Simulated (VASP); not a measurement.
# ScPdPt (ScPdPt in the AlB2 type) (P-6m2) in VASP: notebook

Runs on ScPdPt (ScPdPt in the AlB2 type). Level: PBE. Tasks: single point, relaxation of cell and atoms.

All numbers are computed with VASP 6.6.1; they aren't measurements. Logs are shortened: lines on timing, memory, paths and dates and some standing lists are left out, and cuts for length are marked.

### 1 The cell of the first run

The structure is hexagonal, space group P-6m2 (No. 187). Conventional cell: a = 3.921 Å, b = 3.921 Å, c = 4.117 Å, α = 90.00°, β = 90.00°, γ = 120.00°. Sc (site symmetry -6m2) has 6 Pd at 3.06 Å and 6 Pt at 3.06 Å and 8 Sc at 3.92 to 4.12 Å within 4.2 Å. Within 3.1 Å of Pd (site symmetry -6m2) lie 3 Pt at 2.26 Å and 6 Sc at 3.06 Å. Within 3.1 Å of Pt (site symmetry -6m2) lie 3 Pd at 2.26 Å and 6 Sc at 3.06 Å.

### 2 Single point, PBE

INCAR

```
SYSTEM = ScPdPt
PREC = Accurate
ENCUT = 520
EDIFF = 1E-7
ISMEAR = 0
SIGMA = 0.1
LREAL = .False.
LASPH = .True.
NELM = 80
ALGO = Fast
ISIF = 2
LWAVE = .False.
LCHARG = .False.
GGA = PE
NBANDS = 22
```

KPOINTS

```
Automatic mesh
0
Gamma
  6 6 4
  0 0 0
```

POSCAR

```
ScPdPt
1.0
    3.9207500000      0.0000000000      0.0000000000
   -1.9603700000      3.3954700000      0.0000000000
    0.0000000000      0.0000000000      4.1167800000
Sc Pd Pt
1 1 1
Direct
    0.0000000000      0.0000000000      0.0000000000
    0.3333333300      0.6666666700      0.5000000000
    0.6666666700      0.3333333300      0.5000000000
```

Potentials or basis: VASP PAW PBE potentials, release 64 (Sc_sv, Pd, Pt).

Launch:

```bash
$ cat potpaw_PBE.64/Sc_sv/POTCAR potpaw_PBE.64/Pd/POTCAR potpaw_PBE.64/Pt/POTCAR > POTCAR
$ mpirun -np 1 vasp_std > vasp.out
```

OUTCAR:

```text
SYSTEM = ScPdPt
   PREC = Accurate
   ENCUT = 520
   EDIFF = 1E-7
   ISMEAR = 0
   LREAL = .False.
   LASPH = .True.
   NELM = 80
   ISIF = 2
   GGA = PE

 ion  position               nearest neighbor table
   1  0.000  0.000  0.000-   2 3.06   3 3.06   2 3.06   3 3.06   2 3.06   2 3.06   3 3.06   3 3.06
                             3 3.06   3 3.06   2 3.06   2 3.06
   2  0.333  0.667  0.500-   3 2.26   3 2.26   3 2.26   1 3.06   1 3.06   1 3.06   1 3.06   1 3.06
                             1 3.06
   3  0.667  0.333  0.500-   2 2.26   2 2.26   2 2.26   1 3.06   1 3.06   1 3.06   1 3.06   1 3.06
                             1 3.06

  LATTYP: Found a hexagonal cell.
 ALAT       =     3.9207500000
 C/A-ratio  =     1.0499980871

  Lattice vectors:

 A1 = (   3.9207500000,   0.0000000000,   0.0000000000)
 A2 = (  -1.9603700000,   3.3954700000,   0.0000000000)
 A3 = (   0.0000000000,   0.0000000000,   4.1167800000)

Analysis of symmetry for initial positions (statically):
=====================================================================
 Subroutine PRICEL returns:
 Original cell was already a primitive cell.

 Routine SETGRP: Setting up the symmetry group for a
 hexagonal supercell.

 Subroutine GETGRP returns: Found 12 space group operations
 (whereof 12 operations were pure point group operations)
 out of a pool of 24 trial point group operations.

The static configuration has the point symmetry D_3h.

Analysis of symmetry for dynamics (positions and initial velocities):
=====================================================================
 Subroutine PRICEL returns:
 Original cell was already a primitive cell.

 Routine SETGRP: Setting up the symmetry group for a
 hexagonal supercell.

 Subroutine GETGRP returns: Found 12 space group operations
 (whereof 12 operations were pure point group operations)
 out of a pool of 24 trial point group operations.

The dynamic configuration has the point symmetry D_3h.

 Subroutine INISYM returns: Found 12 space group operations
 (whereof 12 operations are pure point group operations),
 and found     1 'primitive' translations

----------------------------------------------------------------------------------------

                                     Primitive cell

  volume of cell :      54.8058

  direct lattice vectors                    reciprocal lattice vectors
     3.920750000  0.000000000  0.000000000     0.255053242  0.147254644  0.000000000
    -1.960370000  3.395470000  0.000000000     0.000000000  0.294510038  0.000000000
     0.000000000  0.000000000  4.116780000     0.000000000  0.000000000  0.242908292

  length of vectors
     3.920750000  3.920748278  4.116780000     0.294509909  0.294510038  0.242908292

  position of ions in fractional coordinates (direct lattice)
     0.000000000  0.000000000  0.000000000
     0.333333330  0.666666670  0.500000000
     0.666666670  0.333333330  0.500000000

  ion indices of the primitive-cell ions
   primitive index   ion index
                 1           1
                 2           2
                 3           3

----------------------------------------------------------------------------------------

 KPOINTS: Automatic mesh

Automatic generation of k-mesh.
 Grid dimensions read from file:
 generate k-points for:    6    6    4

 Generating k-lattice:

  Cartesian coordinates                     Fractional coordinates (reciprocal lattice)
     0.042508874  0.024542441  0.000000000     0.166666667  0.000000000  0.000000000
     0.000000000  0.049085006  0.000000000     0.000000000  0.166666667  0.000000000
     0.000000000  0.000000000  0.060727073     0.000000000  0.000000000  0.250000000

  Length of vectors
     0.049084985  0.049085006  0.060727073

  Shift w.r.t. Gamma in fractional coordinates (k-lattice)
     0.000000000  0.000000000  0.000000000

 Subroutine IBZKPT returns following result:
 ===========================================

 Found     21 irreducible k-points:

 Following reciprocal coordinates:
            Coordinates               Weight
  0.000000  0.000000  0.000000      1.000000
  0.166667  0.000000  0.000000      6.000000
  0.333333 -0.000000  0.000000      6.000000
  0.500000 -0.000000  0.000000      3.000000
  0.166667  0.166667  0.000000      6.000000
  0.333333  0.166667  0.000000     12.000000
[... 13 lines left out ...]
  0.333333  0.166667  0.500000     12.000000
  0.333333  0.333333  0.500000      2.000000
   k-points           NKPTS =     21   k-points in BZ     NKDIM =     21   number of bands    NBANDS=     22
   number of dos      NEDOS =    301   number of ions     NIONS =      3
   total plane-waves  NPLWV =  28800
   dimension x,y,z NGX =    30 NGY =   30 NGZ =   32
   dimension x,y,z NGXF=    60 NGYF=   60 NGZF=   64
   ions per type =               1   1   1
   NGX,Y,Z   is equivalent  to a cutoff of  12.72, 12.72, 12.92 a.u.
   NGXF,Y,Z  is equivalent  to a cutoff of  25.44, 25.44, 25.84 a.u.
 SYSTEM =  ScPdPt
   PREC   = accura    normal or accurate (medium, high low for compatibility)
   ISTART =      0    job   : 0-new  1-cont  2-samecut
   ICHARG =      2    charge: 1-file 2-atom 10-const
   ISPIN  =      1    spin polarized calculation?
   LNONCOLLINEAR =      F non collinear calculations
   LSORBIT =      F    spin-orbit coupling
   LASPH  =      T    aspherical Exc in radial PAW
   ENCUT  =  520.0 eV  38.22 Ry    6.18 a.u.   7.29  7.29  7.65*2*pi/ulx,y,z
   NELM   =     80;   NELMIN=  2; NELMDL= -5     # of ELM steps
   EDIFF  = 0.1E-06   stopping-criterion for ELM
   LREAL  =      F    real-space projection
   EDIFFG = 0.1E-05   stopping-criterion for IOM
   NSW    =      0    number of steps for IOM
   IBRION =     -1    ionic relax: 0-MD 1-quasi-New 2-CG
   NFREE  =      0    steps in history (QN), initial steepest desc. (CG)
   ISIF   =      2    stress and relaxation
   ISYM   =      2    0-nonsym 1-usesym 2-fastsym
   POTIM  = 0.5000    time-step for ionic-motion
   TEBEG  =    0.0;   TEEND  =   0.0 temperature during run
   PSTRESS=    0.0 pullay stress
   NELECT =      31.0000    total number of electrons
   NUPDOWN=      -1.0000    fix difference up-down
   EMIN   =  10.00;   EMAX   =-10.00  energy-range for DOS
   EFERMI =   0.00;   METHOD = LEGACY
   ISMEAR =     0;   SIGMA  =   0.10  broadening in eV -4-tet -1-fermi 0-gaus
   EFERMI_NEDOS =   21; number of points for ismear=-14 and -15
   IALGO  =     68    algorithm
   IMIX   =      4    mixing-type and parameters
     AMIX     =   0.40;   BMIX     =  1.00
     AMIX_MAG =   1.60;   BMIX_MAG =  1.00
  volume/ion in A,a.u.               =      18.27       123.28
  Fermi-wavevector in a.u.,A,eV,Ry     =   1.353900  2.558499 24.940083  1.833044
  Thomas-Fermi vector in A             =   2.481116
   LORBIT       =      0    0 simple, 1 ext, 2 COOP (PROOUT), +10 PAW based schemes
   GGA     = PE    functional components
   LHFCALC =     F    Hartree Fock is set to
   AEXX    =    0.0000 exact exchange contribution
   IVDW    =     0    specifies the selected vdW correction
   LEPSILON=     F    determine dielectric tensor
   LRPA    =     F    only Hartree local field effects (RPA)
 non-spin polarized calculation
 RMM-DIIS sequential band-by-band and
 Gauss-broadening in eV      SIGMA  =   0.10
  energy-cutoff  :      520.00
  volume of cell :       54.81
 maximum number of plane-waves:      1509
 NGX is ok and might be reduce to    30
   NGX = 15   NGY = 15   NGZ = 15

 number of electron      31.0000007 magnetization

 Free energy of the ion-electron system (eV)
  ---------------------------------------------------
  ext. energy  EPLUGINS =         0.00000000
  ---------------------------------------------------
  free energy    TOTEN  =       -17.75107047 eV

  energy without entropy =      -17.74548595  energy(sigma->0) =      -17.74827821

 E-fermi :   8.1024     XC(G=0): -11.6335

 val. band max:        8.0644361657   @ k =   0.3333   0.3333   0.5000
 cond. band min:       8.1256696264   @ k =   0.3333  -0.0000   0.2500
 fundamental gap:      0.0612334607
 Fermi energy:         8.1023693238

 k-point     1 :       0.0000    0.0000    0.0000
  band No.  band energies     occupation
      1     -42.4397      2.00000
      2     -21.0163      2.00000
      3     -21.0163      2.00000
      4     -20.9968      2.00000
      5      -0.2781      2.00000
      6       2.1324      2.00000
[... 14 lines left out ...]
     21      10.3073      0.00000
     22      16.2655      0.00000

 k-point     2 :       0.1667    0.0000    0.0000
  band No.  band energies     occupation
      1     -42.4388      2.00000
      2     -21.0278      2.00000
      3     -21.0189      2.00000
      4     -20.9963      2.00000
      5       0.1849      2.00000
      6       2.1161      2.00000
[... 14 lines left out ...]
     21      12.2200      0.00000
     22      14.2376      0.00000

 k-point     3 :       0.3333   -0.0000    0.0000
  band No.  band energies     occupation
      1     -42.4371      2.00000
      2     -21.0507      2.00000
      3     -21.0240      2.00000
      4     -20.9955      2.00000
      5       1.1185      2.00000
      6       1.4395      2.00000
[... 14 lines left out ...]
     21      11.4137      0.00000
     22      12.6147      0.00000
[... 401 lines left out ...]
 k-point    20 :       0.3333    0.1667    0.5000
  band No.  band energies     occupation
      1     -42.4356      2.00000
      2     -21.0523      2.00000
      3     -21.0325      2.00000
      4     -21.0123      2.00000
      5       0.6554      2.00000
      6       1.9032      2.00000
[... 14 lines left out ...]
     21      10.8434      0.00000
     22      12.6152      0.00000

 k-point    21 :       0.3333    0.3333    0.5000
  band No.  band energies     occupation
      1     -42.4352      2.00000
      2     -21.0459      2.00000
      3     -21.0455      2.00000
      4     -21.0112      2.00000
      5       0.3704      2.00000
      6       1.7887      2.00000
[... 14 lines left out ...]
     21      12.1762      0.00000
     22      13.5085      0.00000

------------------------ aborting loop because EDIFF is reached ----------------------------------------

  FORCE on cell =-STRESS in cart. coord.  units (eV):
  Direction    XX          YY          ZZ          XY          YZ          ZX
  --------------------------------------------------------------------------------------
  -------------------------------------------------------------------------------------
  Total       14.3649887     14.3649963     -2.2841353      0.0000212      0.0000000      0.0000000
  in kB      419.9418562    419.9420784    -66.7737401      0.0006184      0.0000000      0.0000000
  external PRESSURE =     257.7033982 kB  Pullay stress =       0.0000000 kB

 VOLUME and BASIS-vectors are now :
 -----------------------------------------------------------------------------
  energy-cutoff  :      520.00
  volume of cell :       54.81
      direct lattice vectors                 reciprocal lattice vectors
     3.920750000  0.000000000  0.000000000     0.255053242  0.147254644  0.000000000
    -1.960370000  3.395470000  0.000000000     0.000000000  0.294510038  0.000000000
     0.000000000  0.000000000  4.116780000     0.000000000  0.000000000  0.242908292

 POSITION                                       TOTAL-FORCE (eV/Angst)
 -----------------------------------------------------------------------------------
      0.00000      0.00000      0.00000        -0.000000     -0.000000      0.000000
      0.00000      2.26365      2.05839        -0.000000      0.000000      0.000000
      1.96038      1.13182      2.05839         0.000000     -0.000000      0.000000
 -----------------------------------------------------------------------------------
    total drift:                               -0.000033      0.000007      0.000000

  FREE ENERGIE OF THE ION-ELECTRON SYSTEM (eV)
  ---------------------------------------------------
  free  energy   TOTEN  =       -17.7510704670 eV

  energy  without entropy=      -17.7454859475  energy(sigma->0) =      -17.74827821
```

Wall time 37 s (1 thread of Intel Xeon Platinum 8488C (Sapphire Rapids), shared host); peak memory 0.18 GiB.

What came out:

- Free energy: -17.7511 eV
- Pressure: 25.8 GPa
- Band gap on the k mesh: zero (an odd number of electrons rules out a gap without spin polarisation)

Levels at points of the mesh, in eV from the Fermi level:
```tsv
k point	band 12	band 13	band 14	band 15	band 16	band 17	band 18	band 19	band 20	band 21
(0.00, 0.00, 0.00)	-4.50	-2.46	-2.46	-2.11	0.57	0.57	0.80	1.93	2.20	2.20
(0.50, 0.00, 0.00)	-3.36	-3.33	-1.32	-1.23	0.59	1.05	1.47	2.04	2.07	2.45
(0.00, 0.00, 0.50)	-3.80	-3.76	-2.13	-2.13	-1.59	1.54	1.60	1.60	1.97	1.97
(0.50, 0.00, 0.50)	-2.77	-1.60	-1.51	-1.13	-0.31	0.16	0.18	0.93	1.98	2.18
```

Caveat: the k points lie up to 0.38 Å⁻¹ apart, too coarse for converged energies and pressures of a metal; spin-orbit coupling is left out, which moves the levels of the heavy elements.

### 3 Single point, PBE

This run uses another cell than the first one, of 17.56 Å³/atom.

INCAR

```
SYSTEM = ScPdPt
PREC     = Accurate       ! precision mode
ENCUT    = 520            ! plane-wave cutoff, eV
EDIFF    = 1E-7           ! SCF threshold, eV
ISMEAR   = 1              ! smearing method
SIGMA    = 0.2            ! smearing width, eV
LREAL    = .False.        ! projectors in reciprocal space
LASPH    = .True.         ! aspherical terms in the spheres
NELM     = 60             ! most SCF steps
ALGO     = Normal         ! electronic algorithm
ISIF     = 2              ! what is computed and relaxed
LWAVE    = .False.        ! write WAVECAR
LCHARG   = .True.         ! write CHGCAR
GGA      = PE             ! functional
LELF     = .True.         ! ELF
LVHAR    = .True.       
NBANDS   = 22             ! bands
```

KPOINTS

```
regular mesh
0
Gamma
  9 9 10
  0 0 0
```

POSCAR

```
ScPdPt
1.0
    4.5309481233     -0.0000033361      0.0000000000
   -2.2654711725      3.9239178460      0.0000000000
    0.0000000000      0.0000000000      2.9622823746
Sc Pd Pt
1 1 1
Direct
    0.0000000000      0.0000000000      0.0000000000
    0.3333333333      0.6666666667      0.5000000000
    0.6666666667      0.3333333333      0.5000000000
```

Potentials or basis: VASP PAW PBE potentials, release 64 (Sc_sv, Pd, Pt).

Launch:

```bash
$ cat potpaw_PBE.64/Sc_sv/POTCAR potpaw_PBE.64/Pd/POTCAR potpaw_PBE.64/Pt/POTCAR > POTCAR
$ mpirun -np 1 vasp_std > vasp.out
```

It took 69 s on 1 thread of Intel Xeon Platinum 8488C (Sapphire Rapids), shared host; peak memory 0.25 GiB.

It converged, with:

```
Free energy            : -19.7364 eV
Pressure               : 0.0 GPa
Band gap on the k mesh : zero (an odd number of electrons rules out a gap without spin polarisation)
```

Stress tensor (GPa, compression positive):
```
-0.09  0.00  0.00
 0.00 -0.09  0.00
 0.00  0.00  0.07
```

Levels at points of the mesh, in eV from the Fermi level:
```
           k point  band 12  band 13  band 14  band 15  band 16  band 17  band 18  band 19
(0.00, 0.00, 0.00)    -2.34    -2.34    -1.21    -1.21     0.12     0.28     0.28     3.10
(0.00, 0.00, 0.50)    -2.18    -2.18    -2.00     0.02     1.28     2.24     2.24     2.99
```

Caveat: spin-orbit coupling is left out, which moves the levels of the heavy elements.

### 4 Relaxation of cell and atoms, PBE

This run uses another cell than the first one, of 17.56 Å³/atom.

INCAR

```
SYSTEM = ScPdPt
PREC = Accurate
ENCUT = 600
EDIFF = 1E-6
ISMEAR = 1
SIGMA = 0.2
LREAL = .FALSE.
LASPH = .TRUE.
NELM = 60
ALGO = Normal
ISIF = 3
LWAVE = .FALSE.
LCHARG = .FALSE.
GGA = PE
IBRION = 2
NSW = 80
EDIFFG = -0.001
```

KPOINTS

```
regular mesh
0
G
  9 9 10
  0 0 0
```

POSCAR

```
ScPdPt
1.0
    4.5312506690     -0.0000033363      0.0000000000
   -2.2656224452      3.9241798584      0.0000000000
    0.0000000000      0.0000000000      2.9622977579
Sc Pd Pt
1 1 1
Direct
    0.0000000000      0.0000000000      0.0000000000
    0.3333333333      0.6666666667      0.5000000000
    0.6666666667      0.3333333333      0.5000000000
```

Launch:

```bash
$ cat potpaw_PBE.64/Sc_sv/POTCAR potpaw_PBE.64/Pd/POTCAR potpaw_PBE.64/Pt/POTCAR > POTCAR
$ mpirun -np 1 vasp_std > vasp.out
```

It took 5.3 min on 1 thread of Intel Xeon Platinum 8488C (Sapphire Rapids), shared host; peak memory 0.27 GiB.

It converged, with:

* Free energy: -19.7365 eV
* Relaxed volume: 17.56 Å³/atom
* Relaxed cell: a = 4.530 Å, b = 4.530 Å, c = 2.965 Å, α = 90.00°, β = 90.00°, γ = 120.00°
* Space group after relaxing (to 0.1 Å): P-6m2 (No. 187)
* Energy gained by relaxing: 0.0 meV/atom
* Ionic steps: 16
* Pressure after relaxing: 0.0 GPa
* Band gap on the k mesh: zero (an odd number of electrons rules out a gap without spin polarisation)

Final structure:
```xyz
3
Lattice="4.5297 0.0000 0.0000 -2.2649 3.9228 0.0000 0.0000 0.0000 2.9651" Properties=species:S:1:pos:R:3 pbc="T T T"
Sc    0.0000    0.0000    0.0000
Pd    0.0000    2.6152    1.4825
Pt    2.2649    1.3076    1.4825
```

Levels at points of the mesh, in eV from the Fermi level:
```
           k point  band 12  band 13  band 14  band 15  band 16  band 17  band 18  band 19
(0.00, 0.00, 0.00)    -2.34    -2.34    -1.22    -1.22     0.13     0.28     0.28     3.10
(0.00, 0.00, 0.50)    -2.17    -2.17    -2.01     0.02     1.27     2.24     2.24     2.99
```

Caveat: spin-orbit coupling is left out, which moves the levels of the heavy elements.

### 5 The runs side by side

| task | cell | k mesh | cutoff (eV) | smearing | gap on the mesh (eV) | pressure (GPa) |
| --- | --- | --- | --- | --- | --- | --- |
| single point | a = 3.921, b = 3.921, c = 4.117 Å, angles 90.0, 90.0, 120.0°, 3 atoms | 6 × 6 × 4 | 520 | gaussian 0.1 eV | none | 25.8 |
| single point | a = 4.531, b = 4.531, c = 2.962 Å, angles 90.0, 90.0, 120.0°, 3 atoms | 9 × 9 × 10 | 520 | methfessel-paxton 0.2 eV | none | 0.0 |
| relaxation of cell and atoms | relaxed from a = 4.531, b = 4.531, c = 2.962 Å, angles 90.0, 90.0, 120.0°, 3 atoms | 9 × 9 × 10 | 600 | methfessel-paxton 0.2 eV | none | 0.0 |

Alike in all rows: level PBE; potentials or basis VASP PAW PBE potentials, release 64 (Sc_sv, Pd, Pt); no spin polarisation.

Caveats: some runs use coarse meshes; spin-orbit coupling is left out, which moves the levels of the heavy elements.

Total energies depend on the potentials used, so only differences within one code and one set of settings carry meaning.

The gap in the log of VASP goes by the Fermi energy; the results here count the filled bands.